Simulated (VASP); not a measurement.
# ZnCd2SeS2 (P4/mmm) in VASP: a series of runs, part 2 of 2

VASP 6.6.1.

### 4 Relaxation of cell and atoms, PBE

This run uses another cell than the first one, of 25.59 Å³/atom, 1.239 times its volume.

INCAR reads:

```
PREC = Normal ; ENCUT = 520
EDIFF = 1E-4 ; ISMEAR = 0
SIGMA = 0.15 ; LREAL = F
LASPH = T ; NELM = 60
ALGO = Fast ; ISIF = 3
LWAVE = F ; LCHARG = F
GGA = PE ; IBRION = 2
NSW = 24 ; EDIFFG = -0.08
```

KPOINTS reads:

```
Automatic mesh
0
Gamma
  3 3 2
```

POSCAR reads:

```
ZnCd2SeS2
1.0
    4.4519961200      0.0000000000      0.0000000000
    0.0000000000      4.4519961200      0.0000000000
    0.0000000000      0.0000000000      7.7468807400
Zn Cd Se S
1 2 1 2
Direct
    0.5000000000      0.5000000000      0.5000000000
    0.5000000000      0.5000000000      0.8388216100
    0.5000000000      0.5000000000      0.1611783900
    0.0000000000      0.0000000000      0.0000000000
    0.0000000000      0.5000000000      0.5000000000
    0.5000000000      0.0000000000      0.5000000000
```

Potentials or basis: VASP PAW PBE potentials, release 64 (Zn, Cd, Se, S).

The run is started by

```bash
cat potpaw_PBE.64/Zn/POTCAR potpaw_PBE.64/Cd/POTCAR potpaw_PBE.64/Se/POTCAR potpaw_PBE.64/S/POTCAR > POTCAR
mpirun -np 1 vasp_std > vasp.out
```

OUTCAR:

```text
PREC = Normal
   ENCUT = 520
   EDIFF = 1E-4
   ISMEAR = 0
   LREAL = F
   LASPH = T
   NELM = 60
   ISIF = 3
   GGA = PE
   IBRION = 2
   NSW = 24
   EDIFFG = -0.08

 ion  position               nearest neighbor table
   1  0.500  0.500  0.500-   5 2.23   6 2.23   6 2.23   5 2.23   2 2.62   3 2.62
   2  0.500  0.500  0.839-   3 2.50   1 2.62
   3  0.500  0.500  0.161-   2 2.50   1 2.62
   4  0.000  0.000  0.000-
   5  0.000  0.500  0.500-   1 2.23   1 2.23
   6  0.500  0.000  0.500-   1 2.23   1 2.23

  LATTYP: Found a simple tetragonal cell.
 ALAT       =     4.4519961200
 C/A-ratio  =     1.7400915300

  Lattice vectors:

 A1 = (   4.4519961200,   0.0000000000,   0.0000000000)
 A2 = (   0.0000000000,   4.4519961200,   0.0000000000)
 A3 = (   0.0000000000,   0.0000000000,   7.7468807400)

Analysis of symmetry for initial positions (statically):
=====================================================================
 Subroutine PRICEL returns:
 Original cell was already a primitive cell.

 Routine SETGRP: Setting up the symmetry group for a
 simple tetragonal supercell.

 Subroutine GETGRP returns: Found 16 space group operations
 (whereof 16 operations were pure point group operations)
 out of a pool of 16 trial point group operations.

The static configuration has the point symmetry D_4h.

Analysis of symmetry for dynamics (positions and initial velocities):
=====================================================================
 Subroutine PRICEL returns:
 Original cell was already a primitive cell.

 Routine SETGRP: Setting up the symmetry group for a
 simple tetragonal supercell.

 Subroutine GETGRP returns: Found 16 space group operations
 (whereof 16 operations were pure point group operations)
 out of a pool of 16 trial point group operations.

The dynamic configuration has the point symmetry D_4h.

 Subroutine INISYM returns: Found 16 space group operations
 (whereof 16 operations are pure point group operations),
[... 95 lines left out ...]
   PSTRESS=    0.0 pullay stress
   NELECT =      54.0000    total number of electrons
   NUPDOWN=      -1.0000    fix difference up-down
   EMIN   =  10.00;   EMAX   =-10.00  energy-range for DOS
   EFERMI =   0.00;   METHOD = LEGACY
   ISMEAR =     0;   SIGMA  =   0.15  broadening in eV -4-tet -1-fermi 0-gaus
   EFERMI_NEDOS =   21; number of points for ismear=-14 and -15
   IALGO  =     68    algorithm
   IMIX   =      4    mixing-type and parameters
     AMIX     =   0.40;   BMIX     =  1.00
     AMIX_MAG =   1.60;   BMIX_MAG =  1.00
  volume/ion in A,a.u.               =      25.59       172.70
  Fermi-wavevector in a.u.,A,eV,Ry     =   1.155564  2.183699 18.168237  1.335328
  Thomas-Fermi vector in A             =   2.292191
   LORBIT       =      0    0 simple, 1 ext, 2 COOP (PROOUT), +10 PAW based schemes
   GGA     = PE    functional components
   LHFCALC =     F    Hartree Fock is set to
   AEXX    =    0.0000 exact exchange contribution
   IVDW    =     0    specifies the selected vdW correction
   LEPSILON=     F    determine dielectric tensor
   LRPA    =     F    only Hartree local field effects (RPA)
 conjugate gradient relaxation of ions
 non-spin polarized calculation
 RMM-DIIS sequential band-by-band and
 Gauss-broadening in eV      SIGMA  =   0.15
  energy-cutoff  :      520.00
  volume of cell :      153.55
 maximum number of plane-waves:      4153
   NGX = 17   NGY = 17   NGZ = 29

--------------------------------------- Ionic step        1  -------------------------------------------

 number of electron      53.9999915 magnetization

 Free energy of the ion-electron system (eV)
  ---------------------------------------------------
  ext. energy  EPLUGINS =         0.00000000
  ---------------------------------------------------
  free energy    TOTEN  =       -11.98996665 eV

  energy without entropy =      -11.93537281  energy(sigma->0) =      -11.96266973

------------------------ aborting loop because EDIFF is reached ----------------------------------------

  FORCE on cell =-STRESS in cart. coord.  units (eV):
  Direction    XX          YY          ZZ          XY          YZ          ZX
  --------------------------------------------------------------------------------------
  -------------------------------------------------------------------------------------
  Total        0.6217907      0.6217907      5.7751070      0.0000000      0.0000000      0.0000000
  in kB        6.4881125      6.4881125     60.2607024      0.0000000      0.0000000      0.0000000
  external PRESSURE =      24.4123091 kB  Pullay stress =       0.0000000 kB
[... 147 lines left out ...]
--------------------------------------- Ionic step        5  -------------------------------------------

 number of electron      54.0000019 magnetization

 Free energy of the ion-electron system (eV)
  ---------------------------------------------------
  ext. energy  EPLUGINS =         0.00000000
  ---------------------------------------------------
  free energy    TOTEN  =       -12.16393178 eV

  energy without entropy =      -12.10435747  energy(sigma->0) =      -12.13414463

 E-fermi :   0.9265     XC(G=0):  -8.8597

 val. band max:        0.9000405755   @ k =   0.3333   0.3333   0.0000
 cond. band min:       0.9417959882   @ k =   0.0000   0.0000   0.5000
 fundamental gap:      0.0417554127
 Fermi energy:         0.9265231629

 k-point     1 :       0.0000    0.0000    0.0000
  band No.  band energies     occupation
      1     -12.5674      2.00000
      2     -10.6671      2.00000
      3     -10.4068      2.00000
      4      -8.2001      2.00000
      5      -7.6199      2.00000
      6      -7.6199      2.00000
[... 232 lines left out ...]
  FREE ENERGIE OF THE ION-ELECTRON SYSTEM (eV)
  ---------------------------------------------------
  free  energy   TOTEN  =       -12.1639317846 eV

  energy  without entropy=      -12.1043574689  energy(sigma->0) =      -12.13414463

 reached required accuracy - stopping structural energy minimisation
```

CONTCAR:

```text
ZnCd2SeS2
   1.00000000000000
     4.4722041299793256    0.0000000000000000    0.0000000000000000
     0.0000000000000000    4.4722041299793256   -0.0000000000000000
    -0.0000000000000000    0.0000000000000000    8.1109622137084170
  Zn              Cd              Se              S
     1     2     1     2
Direct
     0.5000000000000000    0.5000000000000000    0.5000000000000000
     0.5000000000000000    0.5000000000000000    0.8324663226826439
     0.5000000000000000    0.5000000000000000    0.1675336773173561
     1.0000000000000000    1.0000000000000000    1.0000000000000000
     1.0000000000000000    0.5000000000000000    0.5000000000000000
     0.5000000000000000    1.0000000000000000    0.5000000000000000

  0.00000000E+00  0.00000000E+00  0.00000000E+00
  0.00000000E+00  0.00000000E+00  0.00000000E+00
  0.00000000E+00  0.00000000E+00  0.00000000E+00
  0.00000000E+00  0.00000000E+00  0.00000000E+00
  0.00000000E+00  0.00000000E+00  0.00000000E+00
  0.00000000E+00  0.00000000E+00  0.00000000E+00
```

Run time: 30 s. Hardware: 1 thread of Intel Xeon 6975P-C (Granite Rapids), shared host; peak memory 0.2 GiB.

What came out:

```
Free energy                            : -12.1639 eV
Relaxed volume                         : 27.04 Å³/atom
Relaxed cell                           : a = 4.472 Å, b = 4.472 Å, c = 8.111 Å, α = 90.00°, β = 90.00°, γ = 90.00°
Space group after relaxing (to 0.05 Å) : P4/mmm (No. 123)
Energy gained by relaxing              : 29.0 meV/atom
Ionic steps                            : 5
Pressure after relaxing                : 0.0 GPa
Largest force after relaxing           : 0.066 eV/Å
Band gap on the k mesh                 : none (metal or under the smearing width)
```

Forces in eV/Å, atoms in the order of the input:
```
Zn   0.000  0.000  0.000
Cd   0.000  0.000  0.066
Cd   0.000  0.000 -0.066
Se   0.000  0.000  0.000
S    0.000  0.000  0.000
S    0.000  0.000  0.000
```

Stress tensor (GPa, compression positive):
```
-0.08  0.00  0.00
 0.00 -0.08  0.00
 0.00  0.00  0.28
```

Step by step:
```
step  energy change (eV)  largest force (eV/Å)  pressure (GPa)  volume (Å³)
   1              0.0000                1.1664            2.44       153.55
   2             -0.1722                0.1424            0.14       162.29
   3             -0.1723                0.1240           -0.07       162.20
   4             -0.1724                0.1018            0.08       161.92
   5             -0.1740                0.0658            0.04       162.22
```

Final structure:
```
Zn Cd Se S
1.0
     4.47220    0.00000    0.00000
     0.00000    4.47220    0.00000
     0.00000    0.00000    8.11096
Zn Cd Se S
1 2 1 2
Cartesian
  2.2361 2.2361 4.0555
  2.2361 2.2361 6.7521
  2.2361 2.2361 1.3589
  4.4722 4.4722 8.1110
  4.4722 2.2361 4.0555
  2.2361 4.4722 4.0555
```

Caveat: the k mesh is coarse (spacing up to 0.47 Å⁻¹), so the values aren't converged; the relaxation stopped at a loose force limit of 0.08 eV/Å, so its end isn't a converged minimum.

### 5 Relaxation of cell and atoms, PBE

This run uses another cell than the first one, of 27.09 Å³/atom, 1.311 times its volume.

INCAR is that of step 4.

KPOINTS reads:

```
Automatic mesh
0
Gamma
  3 3 3
```

POSCAR reads:

```
ZnCd2SeS2
1.0
   -3.0661243500      3.0661243500      4.3222369700
    3.0661243500     -3.0661243500      4.3222369700
    3.0661243500      3.0661243500     -4.3222369700
Zn Cd Se S
1 2 1 2
Direct
    0.0000000000      0.0000000000      0.0000000000
    0.7500000000      0.2500000000      0.5000000000
    0.2500000000      0.7500000000      0.5000000000
    0.5000000000      0.5000000000      0.0000000000
    0.5000000000      0.0000000000      0.5000000000
    0.0000000000      0.5000000000      0.5000000000
```

Potentials or basis: VASP PAW PBE potentials, release 64 (Zn, Cd, Se, S).

The run is started by

```bash
cat potpaw_PBE.64/Zn/POTCAR potpaw_PBE.64/Cd/POTCAR potpaw_PBE.64/Se/POTCAR potpaw_PBE.64/S/POTCAR > POTCAR
mpirun -np 1 vasp_std > vasp.out
```

OUTCAR:

```text
PREC = Normal
   ENCUT = 520
   EDIFF = 1E-4
   ISMEAR = 0
   LREAL = F
   LASPH = T
   NELM = 60
   ISIF = 3
   GGA = PE
   IBRION = 2
   NSW = 24
   EDIFFG = -0.08

 ion  position               nearest neighbor table
   1  0.000  0.000  0.000-
   2  0.750  0.250  0.500-   5 2.16   6 2.16
   3  0.250  0.750  0.500-   5 2.16   6 2.16
   4  0.500  0.500  0.000-
   5  0.500  0.000  0.500-   2 2.16   3 2.16
   6  0.000  0.500  0.500-   2 2.16   3 2.16

  LATTYP: Found a body centered tetragonal cell.
 ALAT       =     6.1322487000
 C/A-ratio  =     1.4096743891

  Lattice vectors:

 A1 = (  -3.0661243500,   3.0661243500,   4.3222369700)
 A2 = (   3.0661243500,  -3.0661243500,   4.3222369700)
 A3 = (   3.0661243500,   3.0661243500,  -4.3222369700)

Analysis of symmetry for initial positions (statically):
=====================================================================
 Subroutine PRICEL returns:
 Original cell was already a primitive cell.

 Routine SETGRP: Setting up the symmetry group for a
 body centered tetragonal supercell.

 Subroutine GETGRP returns: Found 16 space group operations
 (whereof 16 operations were pure point group operations)
 out of a pool of 16 trial point group operations.

[... 163 lines left out ...]
  in kB        5.6336002      5.6336002    259.9475057      0.0000000     -0.0000000     -0.0000000
  external PRESSURE =      90.4049020 kB  Pullay stress =       0.0000000 kB
[... 101 lines left out ...]
  FREE ENERGIE OF THE ION-ELECTRON SYSTEM (eV)
  ---------------------------------------------------
  free  energy   TOTEN  =       -11.7289960776 eV

  energy  without entropy=      -11.6640702196  energy(sigma->0) =      -11.69653315

 E-fermi :   3.9940     XC(G=0): -10.0111

 val. band max:        3.9104563118   @ k =   0.3333   0.0000  -0.0000
 cond. band min:       4.0380526886   @ k =  -0.3333   0.3333   0.0000
 fundamental gap:      0.1275963769
 Fermi energy:         3.9939552134

 k-point     1 :       0.0000    0.0000    0.0000
  band No.  band energies     occupation
      1     -13.4503      2.00000
      2     -10.0794      2.00000
      3      -7.4496      2.00000
      4      -5.0258      2.00000
      5      -5.0258      2.00000
      6      -4.6855      2.00000
[... 199 lines left out ...]
     31       6.8794      0.00000
     32       8.9289      0.00000

[... ionic steps 4 to 20 ...]

--------------------------------------- Ionic step       21  -------------------------------------------

 number of electron      53.9999948 magnetization

------------------------ aborting loop because EDIFF is reached ----------------------------------------
[... 75 lines left out ...]
--------------------------------------- Ionic step       23  -------------------------------------------

 number of electron      53.9999928 magnetization

 Free energy of the ion-electron system (eV)
  ---------------------------------------------------
  ext. energy  EPLUGINS =         0.00000000
  ---------------------------------------------------
  free energy    TOTEN  =       -13.37886644 eV

  energy without entropy =      -13.34071341  energy(sigma->0) =      -13.35978992

 E-fermi :   2.6291     XC(G=0):  -9.1009

 val. band max:        2.0158787195   @ k =   0.3333   0.0000  -0.0000
 cond. band min:       2.6379696181   @ k =  -0.3333   0.3333   0.0000
 fundamental gap:      0.6220908986
 Fermi energy:         2.6291004448

 k-point     1 :       0.0000    0.0000    0.0000
  band No.  band energies     occupation
      1     -14.1515      2.00000
      2     -10.9524      2.00000
      3      -8.6167      2.00000
      4      -5.8559      2.00000
      5      -5.7404      2.00000
      6      -5.7404      2.00000
[... 232 lines left out ...]
  FREE ENERGIE OF THE ION-ELECTRON SYSTEM (eV)
  ---------------------------------------------------
  free  energy   TOTEN  =       -13.3788664376 eV

  energy  without entropy=      -13.3407134056  energy(sigma->0) =      -13.35978992

 reached required accuracy - stopping structural energy minimisation
```

CONTCAR:

```text
ZnCd2SeS2
   1.00000000000000
    -2.4477028931887173    2.4477028931887173    6.4605216719541749
     2.4477028931887173   -2.4477028931887173    6.4605216719541749
     2.4477028931887173    2.4477028931887173   -6.4605216719541749
  Zn              Cd              Se              S
     1     2     1     2
Direct
     0.0000000000000000    0.0000000000000000    0.0000000000000000
     0.7500000000000000    0.2500000000000000    0.5000000000000000
     0.2500000000000000    0.7500000000000000    0.5000000000000000
     0.5000000000000000    0.5000000000000000    0.0000000000000000
     0.5000000000000000    0.0000000000000000    0.5000000000000000
     0.0000000000000000    0.5000000000000000    0.5000000000000000

  0.00000000E+00  0.00000000E+00  0.00000000E+00
  0.00000000E+00  0.00000000E+00  0.00000000E+00
  0.00000000E+00  0.00000000E+00  0.00000000E+00
  0.00000000E+00  0.00000000E+00  0.00000000E+00
  0.00000000E+00  0.00000000E+00  0.00000000E+00
  0.00000000E+00  0.00000000E+00  0.00000000E+00
```

Run time: 3.1 min. Hardware: 1 thread of Intel Xeon 6975P-C (Granite Rapids), shared host; peak memory 0.24 GiB.

What came out:

| Quantity | Value |
| --- | --- |
| Free energy | -13.3789 eV |
| Relaxed volume | 25.80 Å³/atom |
| Relaxed cell | a = 7.329 Å, b = 7.329 Å, c = 7.329 Å, α = 140.98°, β = 140.98°, γ = 56.37° |
| Space group after relaxing (to 0.05 Å) | I4/mmm (No. 139) |
| Energy gained by relaxing | 514.0 meV/atom |
| Ionic steps | 23 |
| Pressure after relaxing | 0.2 GPa |
| Band gap on the k mesh | none (metal or under the smearing width) |

Step by step:
| step | energy change (eV) | largest force (eV/Å) | pressure (GPa) | volume (Å³) |
| --- | --- | --- | --- | --- |
| 1 | 0.0000 | 0.0000 | 9.04 | 162.54 |
| 2 | -1.2554 | 0.0000 | -4.23 | 198.81 |
| 3 | -1.4340 | 0.0000 | -1.87 | 185.26 |
| 4 | -1.4363 | 0.0000 | -1.95 | 186.59 |
| 5 | -1.6170 | 0.0000 | -1.64 | 178.41 |
| 6 | -2.0686 | 0.0000 | 0.30 | 154.51 |
| 7 | 6.1674 | 0.0000 | 23.76 | 110.15 |
| 8 | -0.9983 | 0.0000 | 0.53 | 148.66 |
| 9 | -2.2461 | 0.0000 | 5.91 | 128.91 |
| 10 | -2.3209 | 0.0000 | 2.16 | 139.27 |
| 11 | -2.3256 | 0.0000 | 3.57 | 134.06 |
| 12 | -2.3965 | 0.0000 | 4.14 | 132.73 |
| 13 | -2.5108 | 0.0000 | 5.84 | 130.44 |
| 14 | -2.1978 | 0.0000 | 12.27 | 124.92 |
| 15 | -2.5337 | 0.0000 | 6.40 | 129.40 |
| 16 | -2.7981 | 0.0000 | 4.63 | 135.01 |
| 17 | -2.9889 | 0.0000 | 3.00 | 143.30 |
| 18 | -3.0147 | 0.0000 | 3.08 | 146.74 |
| 19 | -3.0110 | 0.0000 | 1.24 | 153.61 |
| 20 | -3.0263 | 0.0000 | 2.24 | 149.84 |
| 21 | -3.0806 | 0.0000 | 0.59 | 153.64 |
| 22 | -3.0813 | 0.0000 | -0.69 | 156.03 |
| 23 | -3.0839 | 0.0000 | 0.17 | 154.83 |

Final structure:
```yaml
crystal:
  lattice:
    - [-2.44770, 2.44770, 6.46052]
    - [2.44770, -2.44770, 6.46052]
    - [2.44770, 2.44770, -6.46052]
  atoms:
    - { symbol: Zn, position: [0.00000, 0.00000, 0.00000] }
    - { symbol: Cd, position: [0.75000, 0.25000, 0.50000] }
    - { symbol: Cd, position: [0.25000, 0.75000, 0.50000] }
    - { symbol: Se, position: [0.50000, 0.50000, 0.00000] }
    - { symbol: S, position: [0.50000, 0.00000, 0.50000] }
    - { symbol: S, position: [0.00000, 0.50000, 0.50000] }
```

Caveat: the k mesh is coarse (spacing up to 0.48 Å⁻¹), so the values aren't converged; the relaxation stopped at a loose force limit of 0.08 eV/Å, so its end isn't a converged minimum.
